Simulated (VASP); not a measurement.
The system is RuF2.

```
Ru F
1.0
     0.00000    2.40874    2.40874
     2.40874    0.00000    2.40874
     2.40874    2.40874    0.00000
Ru F
1 2
Cartesian
  0.0000 0.0000 0.0000
  1.2044 1.2044 1.2044
  3.6131 3.6131 3.6131
```

The cell comes from a database or a generator and needn't be the stable form of this composition.

Base run:

| Property | Result |
| --- | --- |
| Program | VASP 6.6.1 |
| Functional | LDA |
| Potentials or basis | VASP PAW LDA potentials, release 64 (Ru_pv, F) |
| Cutoff | 520 eV |
| k mesh | 7 × 7 × 7 |
| Occupations | gaussian, width 0.05 eV |
| Spin | collinear spin, ferromagnetic start |
| Starting moments | [1.0, 0.0, 0.0] μB |
| Fixed moment | 0 μB |
| Hubbard terms | Ru d U = 6 eV |

Its results: pressure 45.6 GPa; net moment 0.00 μB per cell.

Task: The run is repeated on the same cell with these changes: fixed moment from 0 μB to none; further incar settings from ALGO = Normal; EDIFF = 1e-07; NBANDS = 25 to ALGO = Fast; EDIFF = 1e-06; NBANDS = 25. What comes out?

Result: Pressure 52.8 GPa; net moment 2.00 μB per cell; site moments Ru +1.91; F +0.01 μB.

Caveats: the pressure on the cell as given is tens of GPa; the total moment is fixed, so each spin has its own Fermi level (some runs).

Run times: of two timed runs behind this (LDA+U single point; inputs of 3 atoms), the shorter needed 53 s of wall time and the longer 72 s, on one MPI rank of Intel Xeon Platinum 8259CL (Skylake/Cascade Lake). Launch command: `mpirun -np 1 vasp_std > vasp.out`. The hosts were shared, so the times are rough.
